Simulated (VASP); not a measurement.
Consider the following.

```
Rb
1.0
   -1.88706     1.88706     1.88706
    1.88706    -1.88706     1.88706
    1.88706     1.88706    -1.88706
Rb
1
Cartesian
  0.00000   0.00000   0.00000
```

The numbers are results of PBEsol GGA, VASP's PBE PAW potentials (set 64) (plane waves; VASP), not measurements. Numerical set-up: 500 eV cut-off, 14×14×14 Γ-centred mesh, first-order Methfessel-Paxton smearing of 0.10 eV, potentials Rb_sv.

Energy and stress use the plane-wave basis of the starting cell.

Task: The ions, cell shape and volume at an external pressure of 30.0 GPa are relaxed. What does this cell relax into?

Result: 
```
Rb
1.0
   -1.75522     1.75522     1.75522
    1.75522    -1.75522     1.75522
    1.75522     1.75522    -1.75522
Rb
1
Direct
  0.00000   0.00000   0.00000
```
Space group Im-3m (229), at a tolerance of 0.03 Å.

Task: How do energy and volume change from the first to the last step?

Result: The energy (σ→0) changes by +793.1 meV/atom and the volume by -19.5 %, in 3 ionic steps.

The compound is Rb in the bcc structure. This run relaxes it under an external pressure of 30 GPa, where bcc is hypothetical: real Rb turns into other structures at lower pressures. Symmetry was kept, so distortions that lower it aren't found.
